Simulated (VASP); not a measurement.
A run of VASP 6.6.1:

Contents of INCAR:

```
SYSTEM = ReC3
ALGO = Normal
EDIFF = 1E-6
EDIFFG = -0.04
ENCUT = 600
GGA = PE
IBRION = 2
ISIF = 3
ISMEAR = 0
LASPH = .True.
LCHARG = .False.
LREAL = .False.
LWAVE = .False.
NELM = 60
NSW = 90
PREC = Accurate
SIGMA = 0.1
```

Contents of KPOINTS:

```
k-points
0
Gamma
  6 6 6
  0 0 0
```

The input POSCAR:

```
ReC3
1.0
    0.0000000000      2.9572130000      2.9572130000
    2.9572130000      0.0000000000      2.9572130000
    2.9572130000      2.9572130000      0.0000000000
Re C
1 3
Direct
    0.0000000000      0.0000000000      0.0000000000
    0.2500000000      0.2500000000      0.2500000000
    0.7500000000      0.7500000000      0.7500000000
    0.5000000000      0.5000000000      0.5000000000
```

Potentials or basis: VASP PAW PBE potentials, release 64 (Re, C).

Command:

```bash
$ cat potpaw_PBE.64/Re/POTCAR potpaw_PBE.64/C/POTCAR > POTCAR
$ mpirun -np 1 vasp_std > vasp.out
```

Hardware: 1 thread of Intel(R) Xeon(R) Platinum 8488C (Sapphire Rapids), with other jobs on the host.

Question: How long does it take, and how much memory?

Answer: Wall time 57 s on 1 thread of Intel(R) Xeon(R) Platinum 8488C (Sapphire Rapids) (shared host), peak memory 0.22 GiB. Counts: scf iterations 40, k points 16, ion steps 4.
